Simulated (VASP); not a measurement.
These are PBE GGA, VASP's PBE PAW potentials (set 64) (plane waves; VASP 6.6.1) values and carry that method's errors.

Input for VASP

**INCAR**
```
ALGO = Normal
EDIFF = 1E-7
ENCUT = 480
GGA = PE
ISIF = 2
ISMEAR = 0
LASPH = T
LCHARG = F
LMAXMIX = 4
LREAL = F
LWAVE = F
NELM = 100
PREC = Accurate
SIGMA = 0.05
SYSTEM = Mg2Ge
```

### POSCAR
```
Mg2Ge
1.0
  0.0000000000   3.2044192910   3.2044192910
  3.2044192910   0.0000000000   3.2044192910
  3.2044192910   3.2044192910   0.0000000000
Mg Ge
2 1
Cart
  1.6022096455   1.6022096455   1.6022096455
  4.8066289365   4.6066289364   4.8066289365
  0.0000000000   3.2044192910   3.2044192910
```

**KPOINTS**
```
Automatic mesh
0
gamma
 8 8 8
0 0 0
```

POTCAR, in this order: Mg Ge_d (PBE.64 set). Program: vasp_std.

The resulting files:

OUTCAR:
```
 ion  position               nearest neighbor table
   1  0.250  0.250  0.250-   3 2.78   3 2.78   3 2.78   3 2.78   2 3.00   2 3.21   2 3.21   2 3.21
                             2 3.21   2 3.40
   2  0.719  0.781  0.719-   3 2.66   3 2.66   3 2.90   3 2.90   1 3.00   1 3.21   1 3.21   1 3.21
                             1 3.21   1 3.40
   3  0.000  0.000  0.000-   2 2.66   2 2.66   1 2.78   1 2.78   1 2.78   1 2.78   2 2.90   2 2.90
  LATTYP: Found a face centered cubic cell.
 ALAT       =     6.4088385820
 Subroutine PRICEL returns:
 Original cell was already a primitive cell.
 Subroutine GETGRP returns: Found  4 space group operations
The static configuration has the point symmetry C_2v.
The dynamic configuration has the point symmetry C_2v.
 Subroutine INISYM returns: Found  4 space group operations
 Subroutine IBZKPT returns following result:
 Found     95 irreducible k-points:

 Following reciprocal coordinates:
            Coordinates               Weight
  0.000000  0.000000  0.000000      1.000000
  0.125000  0.000000  0.000000      4.000000
  0.000000  0.125000  0.000000      4.000000
  0.250000  0.000000  0.000000      4.000000
  0.000000  0.250000  0.000000      4.000000
  0.375000  0.000000  0.000000      4.000000
  0.000000  0.375000  0.000000      4.000000
  0.500000  0.000000  0.000000      2.000000
  0.000000  0.500000  0.000000      2.000000
  0.125000  0.125000  0.000000      4.000000
  0.125000  0.000000  0.125000      2.000000
  0.250000  0.125000  0.000000      8.000000
  0.000000  0.250000  0.125000      8.000000
  0.125000  0.000000  0.250000      4.000000
  0.250000  0.125000  0.250000      4.000000
  0.375000  0.125000  0.000000      8.000000
  0.000000  0.375000  0.125000      8.000000
  0.125000  0.000000  0.375000      4.000000
  0.375000  0.250000  0.375000      4.000000
  0.500000  0.125000  0.000000      8.000000
  0.000000  0.500000  0.125000      8.000000
  0.125000  0.000000  0.500000      4.000000
  0.500000  0.375000  0.500000      4.000000
 -0.375000  0.125000  0.000000      8.000000
  0.000000 -0.375000  0.125000      8.000000
  0.125000  0.000000 -0.375000      4.000000
 -0.375000  0.500000 -0.375000      4.000000
 -0.250000  0.125000  0.000000      8.000000
  0.000000 -0.250000  0.125000      8.000000
  0.125000  0.000000 -0.250000      4.000000
 -0.250000 -0.375000 -0.250000      4.000000
 -0.125000  0.125000  0.000000      8.000000
  0.125000  0.000000 -0.125000      2.000000
 -0.125000 -0.250000 -0.125000      2.000000
  0.250000  0.250000  0.000000      4.000000
  0.250000  0.000000  0.250000      2.000000
  0.375000  0.250000  0.000000      8.000000
  0.000000  0.375000  0.250000      8.000000
  0.250000  0.000000  0.375000      4.000000
  0.375000  0.125000  0.375000      4.000000
   k-points           NKPTS =     95   k-points in BZ     NKDIM =     95   number of bands    NBANDS=     13
   number of dos      NEDOS =    301   number of ions     NIONS =      3
   total plane-waves  NPLWV =  32768
   dimension x,y,z NGX =    32 NGY =   32 NGZ =   32
   dimension x,y,z NGXF=    64 NGYF=   64 NGZF=   64
   ions per type =               2   1
   PREC   = accura    normal or accurate (medium, high low for compatibility)
   ISTART =      0    job   : 0-new  1-cont  2-samecut
   ICHARG =      2    charge: 1-file 2-atom 10-const
   ISPIN  =      1    spin polarized calculation?
   LNONCOLLINEAR =      F non collinear calculations
   LSORBIT =      F    spin-orbit coupling
   INIWAV =      1    electr: 0-lowe 1-rand  2-diag
   ENCUT  =  480.0 eV  35.28 Ry    5.94 a.u.   8.10  8.10  8.10*2*pi/ulx,y,z
   NELM   =    100;   NELMIN=  2; NELMDL= -5     # of ELM steps
   EDIFF  = 0.1E-06   stopping-criterion for ELM
...
```

File OSZICAR:
```
       N       E                     dE             d eps       ncg     rms          rms(c)
DAV:   1     0.771119581370E+02    0.77112E+02   -0.88642E+03  2585   0.218E+03
DAV:   2     0.869630986735E+00   -0.76242E+02   -0.73642E+02  2550   0.403E+02
DAV:   3    -0.849716280235E+01   -0.93668E+01   -0.91892E+01  3105   0.970E+01
DAV:   4    -0.875777594684E+01   -0.26061E+00   -0.26051E+00  2820   0.175E+01
DAV:   5    -0.876385461429E+01   -0.60787E-02   -0.60785E-02  3254   0.285E+00    0.325E+00
DAV:   6    -0.835828247017E+01    0.40557E+00   -0.58466E-01  3085   0.427E+00    0.170E+00
DAV:   7    -0.827709051041E+01    0.81192E-01   -0.28749E-01  3100   0.377E+00    0.539E-01
DAV:   8    -0.827769778078E+01   -0.60727E-03   -0.18418E-02  2985   0.234E+00    0.123E-01
DAV:   9    -0.827757564354E+01    0.12214E-03   -0.15906E-03  3200   0.730E-01    0.324E-02
DAV:  10    -0.827758602677E+01   -0.10383E-04   -0.13759E-04  2620   0.102E-01    0.112E-02
DAV:  11    -0.827759209858E+01   -0.60718E-05   -0.19010E-05  2875   0.583E-02    0.517E-03
DAV:  12    -0.827759197459E+01    0.12399E-06   -0.50824E-06  3140   0.261E-02    0.130E-03
DAV:  13    -0.827759183730E+01    0.13729E-06   -0.31596E-07  2626   0.472E-03    0.620E-04
DAV:  14    -0.827759176159E+01    0.75713E-07   -0.26414E-08  1500   0.184E-03
   1 F= -.82775918E+01 E0= -.82775171E+01  d E =-.149245E-03
```

**OUTCAR**
```
------------------------ aborting loop because EDIFF is reached ----------------------------------------
  FORCE on cell =-STRESS in cart. coord.  units (eV):
  Direction    XX          YY          ZZ          XY          YZ          ZX
  --------------------------------------------------------------------------------------
  Total        0.1443748      0.3664537      0.1443748      0.0000000      0.0000000     -0.3184356
  in kB        3.5149887      8.9217836      3.5149887      0.0000000      0.0000000     -7.7527210
  external PRESSURE =       5.3172537 kB  Pullay stress =       0.0000000 kB
  volume of cell :       65.81
      direct lattice vectors                 reciprocal lattice vectors
     0.000000000  3.204419291  3.204419291    -0.156034512  0.156034512  0.156034512
     3.204419291  0.000000000  3.204419291     0.156034512 -0.156034512  0.156034512
     3.204419291  3.204419291  0.000000000     0.156034512  0.156034512 -0.156034512
 POSITION                                       TOTAL-FORCE (eV/Angst)
 -----------------------------------------------------------------------------------
      1.60221      1.60221      1.60221         0.000000     -0.335560      0.000000
      4.80663      4.60663      4.80663         0.000000      0.801884      0.000000
      0.00000      0.00000      0.00000         0.000000     -0.466324      0.000000
 -----------------------------------------------------------------------------------
    total drift:                                0.000000      0.000026      0.000000
  FREE ENERGIE OF THE ION-ELECTRON SYSTEM (eV)
  ---------------------------------------------------
  free  energy   TOTEN  =        -8.2775917616 eV

  energy  without entropy=       -8.2774425167  energy(sigma->0) =       -8.27751714
```
(Selected blocks of OUTCAR.)

OUTCAR:
```
 val. band max:        3.5248245755   @ k =   0.5000   0.0000   0.5000

 cond. band min:       3.5936691468   @ k =   0.5000   0.5000   0.0000


 Fermi energy:         3.5543441644

 k-point     1 :       0.0000    0.0000    0.0000
  band No.  band energies     occupation
      1     -20.2598      2.00000
      2     -20.2576      2.00000
      3     -20.2491      2.00000
      4     -20.2380      2.00000
      5     -20.2356      2.00000
      6      -6.2522      2.00000
      7       3.2299      2.00000
      8       3.4596      1.99261
      9       3.6101      0.11448
     10       4.4183      0.00000
     11       6.2121      0.00000
     12       6.2774      0.00000
     13       6.2869      0.00000

 k-point     2 :       0.1250    0.0000    0.0000
  band No.  band energies     occupation
      1     -20.2597      2.00000
      2     -20.2573      2.00000
      3     -20.2489      2.00000
      4     -20.2379      2.00000
      5     -20.2356      2.00000
      6      -6.1229      2.00000
      7       1.9896      2.00000
      8       3.2321      2.00000
      9       3.4477      1.99744
     10       5.0541      0.00000
     11       6.4928      0.00000
     12       6.5711      0.00000
     13       6.7282      0.00000

 k-point     3 :       0.0000    0.1250    0.0000
  band No.  band energies     occupation
      1     -20.2596      2.00000
      2     -20.2574      2.00000
      3     -20.2490      2.00000
      4     -20.2379      2.00000
      5     -20.2355      2.00000
      6      -6.1268      2.00000
      7       2.1815      2.00000
      8       3.0876      2.00000
      9       3.3806      2.00000
     10       5.0153      0.00000
     11       6.4163      0.00000
     12       6.5355      0.00000
     13       6.7695      0.00000

 k-point     4 :       0.2500    0.0000    0.0000
  band No.  band energies     occupation
      1     -20.2596      2.00000
      2     -20.2569      2.00000
      3     -20.2485      2.00000
...
```

The compound is Mg2Ge in the antifluorite structure. This cell was strained or had an atom moved on purpose.
